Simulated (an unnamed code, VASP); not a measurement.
**One calculation of ZnC2, two programs**

Contents of INCAR:

```
SYSTEM = ZnC2
  ALGO = Normal
  EDIFF = 1E-6
  ENCUT = 520
  GGA = PE
  ISIF = 2
  ISMEAR = 0
  LASPH = .TRUE.
  LCHARG = .TRUE.
  LELF = .TRUE.
  LREAL = .FALSE.
  LVHAR = .TRUE.
  LWAVE = .FALSE.
  NBANDS = 17
  NELM = 80
  PREC = Accurate
  SIGMA = 0.1
```

File KPOINTS:

```
k-points
0
G
  8 8 8
  0 0 0
```

Contents of POSCAR:

```
ZnC2
1.0
   -1.6795373205      1.6795373205      2.7803697618
    1.6795373205     -1.6795373205      2.7803697618
    1.6795373205      1.6795373205     -2.7803697618
Zn C
1 2
Direct
    0.0000000000      0.0000000000      0.0000000000
    0.5978927200      0.5978927200      0.0000000000
    0.4021072800      0.4021072800      0.0000000000
```

Input for the unnamed code:

```yaml
crystal:
  lattice:
    - [-1.6795373205, 1.6795373205, 2.7803697618]
    - [1.6795373205, -1.6795373205, 2.7803697618]
    - [1.6795373205, 1.6795373205, -2.7803697618]
  atoms:
    - { symbol: Zn, position: [0.0, 0.0, 0.0] }
    - { symbol: C, position: [0.59789272, 0.59789272, 0.0] }
    - { symbol: C, position: [0.40210728, 0.40210728, 0.0] }
basis:
  ecutwfc: 420
kpoints:
  mp_grid: { grid: [8, 8, 8] }
hamiltonian:
  xc: pbe
scf:
  occupations: { method: gaussian, width: 0.1 }
output:
  forces: true
  stress: true
  eigenvalues: true
```

The cell comes from a database or a generator and needn't be the stable form of this composition.

Alike in both runs: task single point; functional PBE; k mesh 8 × 8 × 8; occupations gaussian, width 0.1 eV; no spin polarisation.

|  | VASP | unnamed code |
| --- | --- | --- |
| version | VASP 6.6.1 | unnamed code |
| potentials or method | VASP PAW PBE potentials, release 64 (Zn, C) | scalar-relativistic, plane waves, PAW |
| plane-wave cutoff (eV) | 520 | 420 |
| valence electrons in the cell | 20 | 20 |

|  | VASP | unnamed code | unnamed code less VASP |
| --- | --- | --- | --- |
| gap on the k mesh at the Fermi level (eV) | 0.82 | 0.84 | +0.023 |
| least direct gap on the mesh (eV) | 1.14 | 1.17 | +0.029 |
| rms of the force components (eV/Å) | 10.988 | 10.739 | -0.2496 |

Atom by atom the forces differ by 0.250 eV/Å (rms over components). The functional is the same, so the differences come from potentials, cutoffs and numerics.

Caveats: the standard files for N, O and F lose accuracy on very short bonds; forces of over 1 eV/Å show positions far from the minimum, so gaps and moduli don't describe the material at rest. A k mesh can miss the band edges. Expect the measured gap to be larger: semilocal functionals such as PBE lack the derivative discontinuity.
